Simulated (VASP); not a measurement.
Computed with PBEsol GGA, VASP's PBE PAW potentials (set 64) (plane waves; VASP 6.6.1).

A VASP calculation is set up with these files.

INCAR:
```
# general
SYSTEM  = Ta
PREC    = Accurate
ENCUT   = 300
LREAL   = .False.
LASPH   = .True.

# electronic loop
EDIFF   = 1E-6
NELM    = 100
ALGO    = Normal
LMAXMIX = 6

# smearing
ISMEAR  = 0
SIGMA   = 0.1

# functional
GGA     = PS

# ions
ISIF    = 2

# output
LWAVE   = .False.
LCHARG  = .False.

# other
LDIPOL  = .True.
IDIPOL  = 3
DIPOL   = 0.5 0.5 0.5
```

KPOINTS:
```
Automatic mesh
0
Gamma
8 6 1
0 0 0
```

**POSCAR**
```
Ta
1
    3.3916140000     0.0000000000     0.0000000000
    0.0000000000     4.7964660000     0.0000000000
    0.0000000000     0.0000000000    16.6808000000
Ta
6
Direct
  0.0000000000   0.7500000000   0.3596950000
  0.5000000000   0.2500000000   0.3596950000
  0.0000000000   0.2500000000   0.5000000000
  0.5000000000   0.7500000000   0.5000000000
  0.0000000000   0.7500000000   0.6403050000
  0.5000000000   0.2500000000   0.6403050000
```

POTCAR, in this order: Ta_pv (PBE.64 set). Program: vasp_std.

Output

### OSZICAR
```
       N       E                     dE             d eps       ncg     rms          rms(c)
DAV:   1     0.386990580682E+03    0.38699E+03   -0.30537E+04  2088   0.101E+03
DAV:   2    -0.552053655535E+02   -0.44220E+03   -0.43437E+03  1857   0.323E+02
DAV:   3    -0.742449728380E+02   -0.19040E+02   -0.17973E+02  2016   0.578E+01
DAV:   4    -0.752517766404E+02   -0.10068E+01   -0.98191E+00  2153   0.105E+01
DAV:   5    -0.752887108900E+02   -0.36934E-01   -0.36554E-01  2180   0.174E+00    0.296E+01
DAV:   6    -0.727753266791E+02    0.25134E+01   -0.43043E+01  2015   0.311E+01    0.142E+01
DAV:   7    -0.733810292699E+02   -0.60570E+00   -0.72976E+01  2072   0.235E+01    0.116E+01
DAV:   8    -0.691742215804E+02    0.42068E+01   -0.22877E+01  2064   0.147E+01    0.209E+00
DAV:   9    -0.692866199708E+02   -0.11240E+00   -0.15659E+00  2139   0.416E+00    0.126E+00
DAV:  10    -0.692785523504E+02    0.80676E-02   -0.10194E-01  2085   0.174E+00    0.880E-01
DAV:  11    -0.692683288657E+02    0.10223E-01   -0.79997E-02  1935   0.162E+00    0.553E-01
DAV:  12    -0.692654853289E+02    0.28435E-02   -0.14670E-02  2092   0.905E-01    0.210E-01
DAV:  13    -0.692651147244E+02    0.37060E-03   -0.16487E-03  2085   0.249E-01    0.641E-02
DAV:  14    -0.692647368941E+02    0.37783E-03   -0.38472E-04  1830   0.897E-02    0.381E-02
DAV:  15    -0.692648179141E+02   -0.81020E-04   -0.31225E-04  1988   0.506E-02    0.241E-02
DAV:  16    -0.692651489308E+02   -0.33102E-03   -0.25612E-04  2055   0.857E-02    0.143E-02
DAV:  17    -0.692653017142E+02   -0.15278E-03   -0.63961E-05  2044   0.467E-02    0.947E-03
DAV:  18    -0.692654170187E+02   -0.11530E-03   -0.24380E-05  1446   0.135E-02    0.510E-03
DAV:  19    -0.692654289587E+02   -0.11940E-04   -0.41232E-06  1666   0.940E-03    0.196E-03
DAV:  20    -0.692654363211E+02   -0.73624E-05   -0.12746E-06  1195   0.410E-03    0.772E-04
DAV:  21    -0.692654368415E+02   -0.52040E-06   -0.13122E-07  1093   0.176E-03
   1 F= -.69265437E+02 E0= -.69242112E+02  d E =-.466498E-01
```

### OUTCAR
```
------------------------ aborting loop because EDIFF is reached ----------------------------------------
  FORCE on cell =-STRESS in cart. coord.  units (eV):
  Direction    XX          YY          ZZ          XY          YZ          ZX
  --------------------------------------------------------------------------------------
  Total      -18.7680710    -19.4564318    -10.9121742      0.0000000      0.0000000      0.0000000
  in kB     -110.8116841   -114.8759496    -64.4283794      0.0000000      0.0000000      0.0000000
  external PRESSURE =     -96.7053377 kB  Pullay stress =       0.0000000 kB
  volume of cell :      271.36
      direct lattice vectors                 reciprocal lattice vectors
     3.391614000  0.000000000  0.000000000     0.294844873  0.000000000  0.000000000
     0.000000000  4.796466000  0.000000000     0.000000000  0.208486832  0.000000000
     0.000000000  0.000000000 16.680800000     0.000000000  0.000000000  0.059949163
 POSITION                                       TOTAL-FORCE (eV/Angst)
 -----------------------------------------------------------------------------------
      0.00000      3.59735      6.00000        -0.000000      0.000000      1.119143
      1.69581      1.19912      6.00000         0.000000      0.000000      1.119143
      0.00000      1.19912      8.34040         0.000000     -0.000000     -0.000000
      1.69581      3.59735      8.34040         0.000000     -0.000000     -0.000000
      0.00000      3.59735     10.68080         0.000000      0.000000     -1.119143
      1.69581      1.19912     10.68080         0.000000      0.000000     -1.119143
 -----------------------------------------------------------------------------------
    total drift:                               -0.000000      0.000000      0.000000
  FREE ENERGIE OF THE ION-ELECTRON SYSTEM (eV)
  ---------------------------------------------------
  free  energy   TOTEN  =       -69.2654368415 eV

  energy  without entropy=      -69.2187870790  energy(sigma->0) =      -69.24211196
```
(Selected blocks of OUTCAR.)

At this cut-off the stress carries a Pulay error, which pulls relaxed volumes low. The cell holds a wide vacuum, so values per volume refer to the whole cell.

The cell is a sheet with vacuum, built from a database entry that may be metastable or hypothetical.
